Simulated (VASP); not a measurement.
VASP inputs for Cu2Te (antifluorite)

INCAR

```
ENCUT = 520
IBRION = -1
PREC = Accurate
GGA_COMPAT = .FALSE.
LSORBIT = .TRUE.
LREAL = .FALSE.
GGA = PE
MAGMOM = 0.0 0.0 0.0 0.0 0.0 0.0 0.0 0.0 0.0
NELM = 120
NSW = 0
LWAVE = .FALSE.
LASPH = .TRUE.
NBANDS = 39
SIGMA = 0.02
LCHARG = .FALSE.
EDIFF = 1E-7
ISIF = 2
ISMEAR = -1
```

KPOINTS

```
KPOINTS created by Atomic Simulation Environment
0
Gamma
8 8 8
0 0 0
```

KPOINTS_OPT

```
special points
6
Reciprocal
0.0000000000 0.0000000000 0.0000000000 1
0.5000000000 0.0000000000 0.5000000000 1
0.5000000000 0.2500000000 0.7500000000 1
0.3750000000 0.3750000000 0.7500000000 1
0.5000000000 0.5000000000 0.5000000000 1
0.6250000000 0.2500000000 0.6250000000 1
```

POSCAR

```
Te Cu
 1.0000000000000000
    -0.0000000000000000    3.0595730700638626    3.0595730700638626
     3.0595730700638626    0.0000000000000000    3.0595730700638626
     3.0595730700638626    3.0595730700638626   -0.0000000000000000
 Te  Cu
   1   2
Cartesian
  0.0000000000000000 -0.0000000000000000  0.0000000000000000
  1.5297865350319313  1.5297865350319313  1.5297865350319313
  4.5893596050957948  4.5893596050957948  4.5893596050957948
```

VASP ran with the recommended PBE PAW datasets (28 valence electrons in the cell).

Task: What does this run give?

Result: gap between bands v and c -0.21 eV (bands overlap: a metal); least direct gap 0.00 eV.

Band v is the last that the valence electrons fill when counted band by band, and c is the next. Levels in eV from the top of v:

```
point    v−2      v      c   c+2
    Γ  -0.35   0.00   0.00  1.93
    X  -2.78  -2.58  -0.04  0.98
    W  -2.58  -2.54   2.97  3.15
    K  -2.56  -2.23   0.61  3.10
    L  -1.14  -1.00  -0.21  3.00
```

The VASP run behind this (3 atoms in its input) took 3.8 min of wall time on one MPI rank of Intel Xeon Platinum 8488C. Command: `mpirun -np 1 vasp_ncl`. The host was shared with other jobs, which can slow a run.
